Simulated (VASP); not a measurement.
A convergence study with VASP on TiAg (space group P1): a few settings are varied, all else stays as given below, so the limit is that of these other settings. The cell's lengths are 1 % over those of the tabulated start and all four atoms are moved off their ideal sites, so it is off equilibrium.

```
CELL_PARAMETERS angstrom
      2.93285     0.00000     0.00000
      0.00000     2.93285     0.00000
      0.00000     0.00000     8.21403
ATOMIC_POSITIONS crystal
  Ti 0.98880 0.47261 0.88546
  Ti 0.53698 0.97191 0.11928
  Ag 0.02633 0.52877 0.37596
  Ag 0.46856 0.02671 0.61930
```

Calculation: PBEsol GGA, VASP's PBE PAW potentials (set 64) (plane waves; VASP). The last row used: LREAL = Auto, 600 eV cut-off, 9×9×3 Γ-centred mesh, first-order Methfessel-Paxton smearing of 0.10 eV, potentials Ti_sv Ag.

| setting | E (eV/atom) | pressure (GPa) | largest force (eV/Å) | plane waves |
|---|---|---|---|---|
| ENCUT = 300, LREAL = .FALSE., PREC = Normal | -5.8571 | -6.27 | 0.585 | 846 |
| ENCUT = 400, LREAL = .FALSE., PREC = Normal | -5.8532 | -6.72 | 0.597 | 1299 |
| ENCUT = 500, LREAL = .FALSE., PREC = Normal | -5.8558 | -6.25 | 0.599 | 1813 |
| ENCUT = 600, LREAL = .FALSE., PREC = Normal | -5.8559 | -6.26 | 0.598 | 2382 |
| ENCUT = 300, LREAL = .FALSE., PREC = Accurate | -5.8555 | -6.36 | 0.584 | 846 |
| ENCUT = 400, LREAL = .FALSE., PREC = Accurate | -5.8532 | -6.72 | 0.597 | 1299 |
| ENCUT = 500, LREAL = .FALSE., PREC = Accurate | -5.8558 | -6.25 | 0.598 | 1813 |
| ENCUT = 600, LREAL = .FALSE., PREC = Accurate | -5.8559 | -6.26 | 0.598 | 2382 |
| ENCUT = 300, LREAL = Auto, PREC = Normal | -5.8574 | -6.30 | 0.588 | 846 |
| ENCUT = 400, LREAL = Auto, PREC = Normal | -5.8522 | -6.74 | 0.598 | 1299 |
| ENCUT = 500, LREAL = Auto, PREC = Normal | -5.8566 | -6.24 | [?] | 1813 |
| ENCUT = 600, LREAL = Auto, PREC = Normal | -5.8559 | -6.29 | 0.591 | 2382 |
| ENCUT = 300, LREAL = Auto, PREC = Accurate | -5.8555 | -6.35 | 0.583 | 846 |
| ENCUT = 400, LREAL = Auto, PREC = Accurate | -5.8531 | -6.72 | 0.596 | 1299 |
| ENCUT = 500, LREAL = Auto, PREC = Accurate | -5.8566 | -6.24 | [?] | 1813 |
| ENCUT = 600, LREAL = Auto, PREC = Accurate | -5.8562 | -6.27 | 0.601 | 2382 |

Complete the blanks.

- ENCUT = 500, LREAL = Auto, PREC = Accurate, largest force (eV/Å): 0.604
- ENCUT = 500, LREAL = Auto, PREC = Normal, largest force (eV/Å): 0.600

Left out are rungs that failed or repeat a setting and relaxations that didn't move; long series are thinned to 24 rows.

The structure comes from a computed database's TiAg entry; how it stands against other phases isn't given here. The cell was not relaxed at this level, it is distorted from the ideal structure.
